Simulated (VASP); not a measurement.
A VASP calculation is set up with these files.

### KPOINTS
```
Automatic mesh
0
Gamma
3 3 3
0 0 0
```

### INCAR
```
SYSTEM = PbTe
PREC = Accurate
ENCUT = 400
EDIFF = 1E-6
NELM = 100
ALGO = Normal
LREAL = .FALSE.
LASPH = .TRUE.
ISMEAR = 0
SIGMA = 0.05
GGA = PE
LMAXMIX = 4
LWAVE = .FALSE.
LCHARG = .FALSE.
ISIF = 2
```

POSCAR:
```
PbTe
1
    0.0000000000     6.1037310000     6.1037310000
    6.1037310000     0.0000000000     6.1037310000
    6.1037310000     6.1037310000     0.0000000000
Te Pb
1 1
Direct
  0.5000000000   0.5000000000   0.5000000000
  0.0000000000   0.0000000000   0.0000000000
```

POTCAR, in this order: Te Pb_d (PBE.64 set). Program: vasp_std.

What happens when VASP runs on this input?

There is a fault: the lattice was typed in bohr, and VASP reads ångström. The run ends without an error. Against the sound run, the energy per atom (σ→0) increases by 3.116 eV/atom; the pressure decreases by 2.70 GPa; the band gap drops by 0.60 eV; the volume increases by 570 %.

### standard output
```
...
DAV:  18    -0.260205640176E+01    0.30374E+01   -0.46476E+01   112   0.336E+00    0.423E+00
DAV:  19    -0.377509031939E+01   -0.11730E+01   -0.26237E+01   112   0.374E+00    0.109E+01
DAV:  20    -0.133650747917E+01    0.24386E+01   -0.40109E+00   112   0.162E+00    0.187E+00
DAV:  21    -0.802649436358E+01   -0.66900E+01   -0.37714E+01   118   0.524E+00    0.117E+01
DAV:  22    -0.889434019064E+01   -0.86785E+00   -0.52797E-01   112   0.246E+00    0.120E+01
DAV:  23    -0.378877139712E+01    0.51056E+01   -0.65320E-01   112   0.207E+00    0.111E+01
DAV:  24    -0.393097389963E+01   -0.14220E+00   -0.73268E+01   112   0.465E+00    0.490E+00
DAV:  25    -0.421401911693E+01   -0.28305E+00   -0.83725E-02   132   0.169E+00    0.473E+00
DAV:  26    -0.507691773988E+01   -0.86290E+00   -0.43487E-02   124   0.120E+00    0.484E+00
DAV:  27    -0.491265597735E+01    0.16426E+00   -0.78475E-02   112   0.155E+00    0.468E+00
DAV:  28    -0.226343654203E+01    0.26492E+01   -0.81214E-01   112   0.226E+00    0.378E+00
DAV:  29    -0.173959200394E+01    0.52384E+00   -0.14518E-01   124   0.855E-01    0.333E+00
DAV:  30    -0.151613509472E+01    0.22346E+00   -0.62742E-02   112   0.392E-01    0.293E+00
DAV:  31    -0.149840908514E+01    0.17726E-01   -0.36968E+00   124   0.106E+00    0.613E+00
DAV:  32    -0.292780853319E+01   -0.14294E+01   -0.33326E+01   164   0.384E+00    0.411E+00
DAV:  33    -0.127380471384E+01    0.16540E+01   -0.18289E+00   112   0.211E+00    0.653E-01
DAV:  34    -0.129711369311E+01   -0.23309E-01   -0.27098E-01   112   0.530E-01    0.194E+00
DAV:  35    -0.175898875842E+01   -0.46188E+00   -0.57330E+00   138   0.168E+00    0.343E+00
DAV:  36    -0.127192955361E+01    0.48706E+00   -0.11382E+00   112   0.876E-01    0.333E-01
DAV:  37    -0.132527702204E+01   -0.53347E-01   -0.36250E-01   112   0.381E-01    0.294E+00
DAV:  38    -0.178778558112E+01   -0.46251E+00   -0.77353E+00   154   0.177E+00    0.344E+00
DAV:  39    -0.127508034871E+01    0.51271E+00   -0.14305E+00   112   0.951E-01    0.764E-01
DAV:  40    -0.128013007871E+01   -0.50497E-02   -0.10538E-02   112   0.272E-01    0.112E+00
DAV:  41    -0.137942807365E+01   -0.99298E-01   -0.13061E+00   124   0.773E-01    0.238E+00
DAV:  42    -0.131360475520E+01    0.65823E-01   -0.12495E+00   112   0.542E-01    0.259E+00
DAV:  43    -0.147741240589E+01   -0.16381E+00   -0.35897E+00   156   0.105E+00    0.282E+00
DAV:  44    -0.134638572412E+01    0.13103E+00   -0.20021E+00   112   0.708E-01    0.356E+00
DAV:  45    -0.157459237604E+01   -0.22821E+00   -0.60217E+00   150   0.138E+00    0.308E+00
DAV:  46    -0.133422777453E+01    0.24036E+00   -0.20994E+00   112   0.779E-01    0.323E+00
DAV:  47    -0.150484403881E+01   -0.17062E+00   -0.46604E+00   120   0.120E+00    0.291E+00
DAV:  48    -0.129661263906E+01    0.20823E+00   -0.14189E+00   112   0.674E-01    0.196E+00
DAV:  49    -0.133690150182E+01   -0.40289E-01   -0.13625E+00   138   0.651E-01    0.201E+00
DAV:  50    -0.130897812518E+01    0.27923E-01   -0.98845E-01   124   0.498E-01    0.244E+00
DAV:  51    -0.144076768891E+01   -0.13179E+00   -0.29965E+00   118   0.970E-01    0.266E+00
DAV:  52    -0.127196523383E+01    0.16880E+00   -0.50261E-01   112   0.444E-01    0.353E-01
DAV:  53    -0.127105829637E+01    0.90694E-03   -0.13663E-02   120   0.201E-01    0.170E-01
DAV:  54    -0.130069456886E+01   -0.29636E-01   -0.22033E-01   112   0.262E-01    0.148E+00
DAV:  55    -0.127120920131E+01    0.29485E-01   -0.12024E-01   112   0.213E-01    0.227E-01
DAV:  56    -0.150852154247E+01   -0.23731E+00   -0.13334E+00   130   0.756E-01    0.293E+00
DAV:  57    -0.139077609182E+01    0.11775E+00   -0.58991E-02   112   0.343E-01    0.242E+00
DAV:  58    -0.159339481219E+01   -0.20262E+00   -0.41405E+00   112   0.857E-01    0.716E+00
DAV:  59    -0.155292666248E+01    0.40468E-01   -0.11228E+01   112   0.154E+00    0.303E+00
DAV:  60    -0.175879420883E+01   -0.20587E+00   -0.63892E+00   118   0.115E+00    0.818E+00
DAV:  61    -0.151969707760E+01    0.23910E+00   -0.12098E+01   126   0.155E+00    0.292E+00
DAV:  62    -0.127162792671E+01    0.24807E+00   -0.68877E-01   112   0.840E-01    0.300E-01
DAV:  63    -0.128247455809E+01   -0.10847E-01   -0.42398E-02   112   0.281E-01    0.995E-01
DAV:  64    -0.130845043738E+01   -0.25976E-01   -0.41188E-02   112   0.145E-01    0.162E+00
DAV:  65    -0.128130287381E+01    0.27148E-01   -0.41850E-02   124   0.138E-01    0.943E-01
DAV:  66    -0.127089832569E+01    0.10405E-01   -0.75728E-02   118   0.233E-01    0.153E-01
DAV:  67    -0.127275032935E+01   -0.18520E-02   -0.68574E-03   124   0.788E-02    0.502E-01
DAV:  68    -0.127150212639E+01    0.12482E-02   -0.20201E-03   112   0.482E-02    0.307E-01
DAV:  69    -0.127123581378E+01    0.26631E-03   -0.17662E-02   118   0.765E-02    0.237E-01
DAV:  70    -0.127115298411E+01    0.82830E-04   -0.84663E-05   112   0.293E-02    0.217E-01
DAV:  71    -0.127092612396E+01    0.22686E-03   -0.25577E-04   118   0.207E-02    0.153E-01
DAV:  72    -0.127072454196E+01    0.20158E-03   -0.75716E-04   118   0.190E-02    0.403E-02
DAV:  73    -0.127071146374E+01    0.13078E-04   -0.51486E-05   118   0.750E-03    0.116E-02
DAV:  74    -0.127071248336E+01   -0.10196E-05   -0.96772E-07    56   0.264E-03    0.155E-02
DAV:  75    -0.127071061704E+01    0.18663E-05   -0.24473E-05    56   0.291E-03    0.501E-03
DAV:  76    -0.127071042860E+01    0.18844E-06   -0.16486E-06    56   0.212E-03
   1 F= -.12707104E+01 E0= -.12682911E+01  d E =-.483870E-02
```

File OUTCAR:
```
------------------------ aborting loop because EDIFF is reached ----------------------------------------
  FORCE on cell =-STRESS in cart. coord.  units (eV):
  Direction    XX          YY          ZZ          XY          YZ          ZX
  --------------------------------------------------------------------------------------
  Total       -1.6515466     -1.6515466     -1.6515466      0.0000000      0.0000000      0.0000000
  in kB       -5.8181546     -5.8181546     -5.8181546      0.0000000      0.0000000      0.0000000
  external PRESSURE =      -5.8181546 kB  Pullay stress =       0.0000000 kB
  volume of cell :      454.80
      direct lattice vectors                 reciprocal lattice vectors
     0.000000000  6.103731000  6.103731000    -0.081917109  0.081917109  0.081917109
     6.103731000  0.000000000  6.103731000     0.081917109 -0.081917109  0.081917109
     6.103731000  6.103731000  0.000000000     0.081917109  0.081917109 -0.081917109
  FREE ENERGIE OF THE ION-ELECTRON SYSTEM (eV)
  ---------------------------------------------------
  free  energy   TOTEN  =        -1.2707104286 eV

  energy  without entropy=       -1.2658717284  energy(sigma->0) =       -1.26829108
```
(Selected blocks of OUTCAR.)

To mend it, correct POSCAR, correct KPOINTS.
File POSCAR:
```
PbTe
1
    0.0000000000     3.2300000000     3.2300000000
    3.2300000000     0.0000000000     3.2300000000
    3.2300000000     3.2300000000     0.0000000000
Te Pb
1 1
Direct
  0.5000000000   0.5000000000   0.5000000000
  0.0000000000   0.0000000000   0.0000000000
```
**KPOINTS**
```
Automatic mesh
0
Gamma
6 6 6
0 0 0
```
The mended run (PBE GGA, plane waves, VASP's PBE PAW potentials (set 64)) converges, and its OSZICAR ends with
```
   1 F= -.75012855E+01 E0= -.75012855E+01  d E =-.626637E-13
```

The compound is PbTe in the rock salt structure. The cell was not relaxed at this level.
